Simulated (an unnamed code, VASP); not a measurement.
# Cross-check of Pt (210) between VASP and the unnamed code, part 2 of 2

Wanted: the spread between two codes on one cell, functional and k mesh. The cell is taken from a series of runs on this material, whose earlier steps may have relaxed, scaled, displaced or heated it; both programs get it as it stands.

VASP 6.6.1 and the unnamed code.

So far: The starting structure; VASP: single point, LDA.

## (3) the unnamed code: single point, LDA

Level of this step: the unnamed code beside VASP: Kohn-Sham DFT, plane waves, LDA (unnamed code).

The unnamed code runs on its default PAW (the set named soft_2) files.

The same cell, functional (in two slightly different forms), mesh and smearing now go to the unnamed code, which takes its cutoff from its data sets.

input.yaml reads:

```yaml
crystal:
  lattice:
    - [3.92, 0.0, 0.0]
    - [-1.96, 4.38269324, 0.0]
    - [0.0, 0.0, 25.7653864718]
  atoms:
    - { symbol: Pt, position: [0.1, 0.2, 0.3298999613] }
    - { symbol: Pt, position: [0.8, 0.6, 0.363919969] }
    - { symbol: Pt, position: [0.5, 0.0, 0.3979399768] }
    - { symbol: Pt, position: [0.2025233847, 0.4047620183, 0.4300043002] }
    - { symbol: Pt, position: [0.9064672025, 0.8131619366, 0.4643723681] }
    - { symbol: Pt, position: [0.6092679169, 0.2186550892, 0.4982589461] }
    - { symbol: Pt, position: [0.306131649, 0.6118426061, 0.5307311492] }
    - { symbol: Pt, position: [0.0083789104, 0.0171025323, 0.5623116479] }
    - { symbol: Pt, position: [0.7214681052, 0.4432208804, 0.6016745211] }
    - { symbol: Pt, position: [0.4157625548, 0.8315971817, 0.6325442827] }
    - { symbol: Pt, position: [0.1095217182, 0.219611033, 0.6572444907] }
kpoints:
  mp_grid: { grid: [16, 14, 1] }
hamiltonian:
  xc: lda
scf:
  occupations: { method: fermi_dirac, width: 0.05 }
  convergence: { dr2_threshold: 1.0e-09 }
  n_extra_bands: 23
efield:
  axis: 3
  dipole_correction: true
  ramp_position: 0.97
  ramp_width: 0.06
output:
  band_densities:
    - { e_range: [-0.3, 0] }
    - { e_range: [-1.0, 0] }
    - { e_range: [-2.0, 0] }
    - { e_range: [0, 0.3] }
    - { e_range: [0, 1.0] }
    - { e_range: [0, 2.0] }
    - { e_range: [-2.0, -1.8] }
    - { e_range: [-1.8, -1.6] }
    - { e_range: [-1.6, -1.4] }
    - { e_range: [-1.4, -1.2] }
    - { e_range: [-1.2, -1.0] }
    - { e_range: [-1.0, -0.8] }
    - { e_range: [-0.8, -0.6] }
    - { e_range: [-0.6, -0.4] }
    - { e_range: [-0.4, -0.2] }
    - { e_range: [-0.2, 0.0] }
    - { e_range: [0.0, 0.2] }
    - { e_range: [0.2, 0.4] }
    - { e_range: [0.4, 0.6] }
    - { e_range: [0.6, 0.8] }
    - { e_range: [0.8, 1.0] }
    - { e_range: [1.0, 1.2] }
    - { e_range: [1.2, 1.4] }
    - { e_range: [1.4, 1.6] }
    - { e_range: [1.6, 1.8] }
    - { e_range: [1.8, 2.0] }
  band_residual_tolerance: 0.0001
  dos: { projected: true, e_range: [-5, 4] }
  write_potential: true
  write_density: true
  volumetric_format: npy
```

Started as:

```console
$ dft run input.yaml --threads 4 --pin off --max-ram 6144MiB --backend cpu --events-out ev --progress --plain --runs-dir out
```

Numbers of over 12 decimals in the logs are rounded to 6 here.

The log of the run:

```text
scf.n_extra_bands = 23 over 99 filled bands (N_el = 198.0): the run solves 122 bands
Engine: dft, x86_64-unknown-linux-gnu
Pseudopotentials: kind: paw
Pseudopotential: Pt, paw, valence charge 18, recommended cutoff 420 eV (normal), Pt.paw
Functional definition: SPW92
  exchange = slater_x
  correlation = pw_c
Crystal: 11 atoms, lattice volume = 442.653 Å³
Basis set: ecut = 420 eV, 8619 PW (Γ)
Bands: 122, of which v1, the nominal top of the filled ones, is band 99 counted from 1 (98 counted from 0)
Symmetry: 1 space group operations
Space group: P1 (ITA 1), of the structure as read, at distance tolerance 7.6e-5 Å
k-points: 114 of 224 (time reversal used)
Non-local potential: Pt, projectors of the file, l = 0: 3, l = 1: 2, l = 2: 2, l = 3: 1
PAW form: soft (Blöchl's): semilocal exchange-correlation on the pseudo side does not see the compensation charge
PAW frozen core: Pt, regenerated for the run's functional, and the local potential with it (the file was generated under x = pbe(κ = 0.804, μ = 0.219515), c = pbe(β = 0.066725))
PAW one-centre angular grid: Pt, 590 points (default); XC on 64 Gauss nodes
Initial density: superposition of atomic densities (neutral atoms: chi_scale 0, normalization atom), corrected by the library's trained network
Initial wavefunctions: pseudopotential atomic-orbital guess
Functional: x = slater, c = lda
SCF iter   1: F=—  HF=-134689.313672 eV  |F-HF|=—  |Δ(HF+E_count)|=         —  Δρ=1.11e-2  dr2=4.09e0  ethr=1.77e-3  p=-0.019 e·Å  D=-7.80e-3 V/Å  ΔV_dip=0.20 eV  dr2_dipole=2.88e-1  V_vac-E_F(+/−)=5.32/5.12 eV  ⟨swp⟩=7.9  Hψ=60686  notcnv=0  defer=630
efield: sawtooth ramp at fractional position 0.9700 (set: `efield.ramp_position`, or a place that a band, a saddle search or an elastic batch's reference lends), width 0.0600; the density the first Hamiltonian is built on has a dipole p = -0.019 e·Å; the dipole correction subtracts the counter field D = -7.80e-3 V/Å, which shifts the + side's vacuum level by +0.20 eV against the − side's; the planar-averaged density in the ramp window peaks in size at 8.9e-6 e/Å³
preconditioner: auto → LDOS  [metal: Δε(μ)=0.003 eV  Ē_g=7.927 eV  σ=0.050 eV  W_gap=0.02  n_scr=100 (ndim 8)  ℏωp=18.5 eV  f_vac=0.572  D(μ)=20.22/eV (n_scr^D=178)  β→1.0]
SCF iter   2: F=—  HF=-134689.222748 eV  |F-HF|=—  |Δ(HF+E_count)|=   9.09e-2  Δρ=4.59e-3  dr2=2.22e-1  ethr=1.77e-3  p=-0.011 e·Å  D=-4.47e-3 V/Å  ΔV_dip=0.12 eV  dr2_dipole=3.63e-3  V_vac-E_F(+/−)=5.57/5.45 eV  ⟨swp⟩=1.3  Hψ=16126  notcnv=0  defer=1264
SCF iter   3: F=—  HF=-134689.212879 eV  |F-HF|=—  |Δ(HF+E_count)|=   9.87e-3  Δρ=2.13e-3  dr2=9.58e-2  ethr=1.12e-4  p=-0.011 e·Å  D=-4.49e-3 V/Å  ΔV_dip=0.12 eV  dr2_dipole=8.64e-4  V_vac-E_F(+/−)=5.58/5.46 eV  ⟨swp⟩=2.1  Hψ=19614  notcnv=0  defer=1305
SCF iter   4: F=—  HF=-134689.205938 eV  |F-HF|=—  |Δ(HF+E_count)|=   6.94e-3  Δρ=5.51e-4  dr2=2.94e-3  ethr=4.84e-5  p=-0.009 e·Å  D=-3.82e-3 V/Å  ΔV_dip=0.10 eV  dr2_dipole=4.65e-4  V_vac-E_F(+/−)=5.60/5.50 eV  ⟨swp⟩=2.1  Hψ=17384  notcnv=0  defer=1305
SCF iter   5: F=—  HF=-134689.205891 eV  |F-HF|=—  |Δ(HF+E_count)|=   4.65e-5  Δρ=2.24e-4  dr2=9.39e-4  ethr=1.48e-6  p=-0.010 e·Å  D=-3.90e-3 V/Å  ΔV_dip=0.10 eV  dr2_dipole=9.59e-5  V_vac-E_F(+/−)=5.61/5.51 eV  ⟨swp⟩=2.9  Hψ=22547  notcnv=0  defer=1305
SCF iter   6: F=—  HF=-134689.205867 eV  |F-HF|=—  |Δ(HF+E_count)|=   2.46e-5  Δρ=1.20e-4  dr2=1.89e-4  ethr=4.74e-7  p=-0.009 e·Å  D=-3.87e-3 V/Å  ΔV_dip=0.10 eV  dr2_dipole=7.70e-6  V_vac-E_F(+/−)=5.61/5.51 eV  ⟨swp⟩=1.4  Hψ=14123  notcnv=0  defer=1305
SCF iter   7: F=—  HF=-134689.205867 eV  |F-HF|=—  |Δ(HF+E_count)|=   7.55e-7  Δρ=6.17e-5  dr2=3.43e-5  ethr=9.57e-8  p=-0.009 e·Å  D=-3.86e-3 V/Å  ΔV_dip=0.10 eV  dr2_dipole=4.16e-9  V_vac-E_F(+/−)=5.61/5.51 eV  ⟨swp⟩=2.2  Hψ=18275  notcnv=0  defer=1305
SCF iter   8: F=—  HF=-134689.205864 eV  |F-HF|=—  |Δ(HF+E_count)|=   3.27e-6  Δρ=2.86e-5  dr2=7.58e-6  ethr=1.73e-8  p=-0.009 e·Å  D=-3.86e-3 V/Å  ΔV_dip=0.10 eV  dr2_dipole=7.95e-8  V_vac-E_F(+/−)=5.61/5.51 eV  ⟨swp⟩=1.7  Hψ=15445  notcnv=0  defer=1305
SCF iter   9: F=—  HF=-134689.205773 eV  |F-HF|=—  |Δ(HF+E_count)|=   9.14e-5  Δρ=1.06e-5  dr2=1.50e-6  ethr=3.83e-9  p=-0.009 e·Å  D=-3.86e-3 V/Å  ΔV_dip=0.10 eV  dr2_dipole=1.37e-7  V_vac-E_F(+/−)=5.61/5.51 eV  ⟨swp⟩=2.2  Hψ=18209  notcnv=0  defer=1305
SCF iter  10: F=—  HF=-134689.205773 eV  |F-HF|=—  |Δ(HF+E_count)|=   2.79e-8  Δρ=3.98e-6  dr2=1.68e-7  ethr=7.57e-10  p=-0.009 e·Å  D=-3.86e-3 V/Å  ΔV_dip=0.10 eV  dr2_dipole=5.39e-9  V_vac-E_F(+/−)=5.61/5.51 eV  ⟨swp⟩=2.0  Hψ=18560  notcnv=0  defer=1305
SCF iter  11: F=—  HF=-134689.205773 eV  |F-HF|=—  |Δ(HF+E_count)|=   3.53e-8  Δρ=1.91e-6  dr2=3.53e-8  ethr=8.49e-11  p=-0.009 e·Å  D=-3.86e-3 V/Å  ΔV_dip=0.10 eV  dr2_dipole=1.38e-12  V_vac-E_F(+/−)=5.61/5.51 eV  ⟨swp⟩=2.3  Hψ=19937  notcnv=0  defer=1305
[...]
SCF converged after 14 iterations
Free energy (F): -134689.205773 eV
Harris-Foulkes:  -134689.205773 eV  (|F-HF|=1.46e-10)
Internal energy: -134689.032428 eV  (E = F + TS)
E sigma→0 (E₀):  -134689.119100 eV
Entropy (-TS):   -0.173345 eV (-15.759 meV/atom)
Fermi energy:    5.121002 eV
Dipole field:    D = -0.003859 V/Å  (p = -0.009440 e·Å, saw-weighted, corrected)
Work function:   Φ+ = 5.6066 eV   Φ− = 5.5072 eV
Levels:          The Fermi level and band energies are counted from a zero that moves with the ramp; work functions are not
--- Per-component energies (eV) ---
  E_band       = -4990.234648
  E_kinetic    = 7018.113994
  E_local      = -372043.621985  (includes V_loc(G=0)·N_el)
  E_nonlocal   = 2280.333106
  E_hartree    = 182161.458962
  E_xc         = -2857.631716
  E_vxc        = -3321.424447  (∫ρ·V_xc dr)
  E_paw        = -100955.840935  (= ΣΔE_a)
  E_vpaw       = -3246.498967  (= ΣTr[D̂ρ^β])
  E_aug_tail   = 0.001873  (compensation charges beyond the density's cutoff)
  E_efield     = 0.000018  (sawtooth field / dipole correction)
  E_vefield    = -0.055623  (∫n·V_field dr)
  E_ewald      = 149703.051691
  E_core_change = 5.102564  (= ΣΔE_core)
  E_smearing   = -0.173345  (= −TS)
  E_closure    = -0.000000  (closes the sum)
  Σ components = -134689.205773   (vs F -134689.205773, Δ=0.00e0)
--- Band table (eV; the first three rows and the last of 114) ---
  k-point 0: bands = [... 95 lower, 4.9902, 5.0526, 5.0562, 5.1147, 5.2968, 5.3673, 5.5461, 5.7023, ... 19 higher]
  k-point 1: bands = [... 95 lower, 4.9025, 4.9434, 5.0197, 5.2553, 5.3218, 5.3731, 5.4917, 5.7218, ... 19 higher]
  k-point 2: bands = [... 95 lower, 4.7852, 4.8454, 4.9473, 5.2577, 5.3813, 5.3879, 5.4899, 5.7301, ... 19 higher]
  k-point 113: bands = [... 95 lower, 4.6908, 4.9332, 4.9996, 5.1090, 5.1239, 5.2785, 5.5087, 5.6139, ... 19 higher]
--- Band densities, each state counted as filled ---
  window                                       electrons  max residual (eV)  cut levels
  e_range: [-0.3, 0]                            6.383929             4.1e-6           0
  e_range: [-1, 0]                             18.642857             4.1e-6           0
  e_range: [-2, 0]                             34.776786             4.1e-6           0
  e_range: [0, 0.3]                             4.901786             1.8e-5           0
  e_range: [0, 1]                               8.839286             4.9e-5           0
  e_range: [0, 2]                              12.026786             4.9e-5           0
  e_range: [-2, -1.8]                           3.035714             2.6e-6           0
  e_range: [-1.8, -1.6]                         3.473214             2.6e-6           0
  e_range: [-1.6, -1.4]                         2.758929             2.6e-6           0
  e_range: [-1.4, -1.2]                         3.589286             2.5e-6           0
  e_range: [-1.2, -1]                           3.276786             2.5e-6           0
  e_range: [-1, -0.8]                           3.401786             2.5e-6           0
  e_range: [-0.8, -0.6]                         3.535714             2.5e-6           0
  e_range: [-0.6, -0.4]                         3.696429             2.6e-6           0
  e_range: [-0.4, -0.2]                         3.294643             2.6e-6           0
  e_range: [-0.2, 0]                            4.714286             4.1e-6           0
  e_range: [0, 0.2]                             3.419643             1.8e-5           0
  e_range: [0.2, 0.4]                           2.687500             2.7e-5           0
  e_range: [0.4, 0.6]                           1.205357             4.9e-5           0
  e_range: [0.6, 0.8]                           0.901786             4.8e-5           0
  e_range: [0.8, 1]                             0.625000             3.9e-5           0
  e_range: [1, 1.2]                             0.571429             4.8e-5           0
  e_range: [1.2, 1.4]                           0.633929             3.3e-5           0
  e_range: [1.4, 1.6]                           0.607143             3.0e-5           0
  e_range: [1.6, 1.8]                           0.696429             3.0e-5           0
  e_range: [1.8, 2]                             0.678571             2.7e-5           0
```

Wall time 3 min (4 threads of Intel Xeon Platinum 8488C (Sapphire Rapids), shared host); peak memory 5.8 GiB.

In the SCF lines HF is the Harris–Foulkes energy and dr2 the Hartree energy of the density residual, in eV; the loop may stop once dr2 is under the threshold and the program's other checks hold. Hψ counts applications of the Hamiltonian.

## (4) Comparison

Known differences besides the potentials themselves: the data sets hold 198 valence electrons in the unnamed code (on its default PAW (the set named soft_2) files) and 110 in VASP; the cutoff is 420 eV in the unnamed code and 400 eV in VASP; VASP's log shows a relativistic correction to its local exchange, the unnamed code's none. Total energies have different zeros and are not compared.

Compared:

| quantity | unnamed code | VASP | difference |
| --- | --- | --- | --- |
| work function, lower of the two faces (eV) | 5.51 | 5.50 | +0.01 |
| work function, higher of the two faces (eV) | 5.61 | 5.60 | +0.01 |

Where the cell holds vacuum, a pressure given here is an average over it and none of the material.

## (5) Outcome

```yaml
difference_in_work_function_lower_of_the_two_faces_single_point_lda: 0.012 eV
```

The difference in work function, lower of the two faces is 0.012 eV (single point, LDA). The data sets hold unlike numbers of valence electrons (198 in the unnamed code and 110 in VASP), so part of the differences may come from the potentials. Such differences can come from data sets, numerical settings and the points named under the comparisons, not from the functional's error against experiment.

[Lines on the potential files, build, host, timing and source positions are cut from VASP's logs without a mark.]

[Logs are printed without paths, hosts, clocks, repeated set-up lines and the standing remarks that a program may print on its own settings, such as how far it seeks lower states.]

[Hosts, paths, dates, database ids (printed as entryN), source tags and the programs' standing remarks are cut or masked in the printed files.]

[VASP runs that did not converge can be left out without a line of their own.]
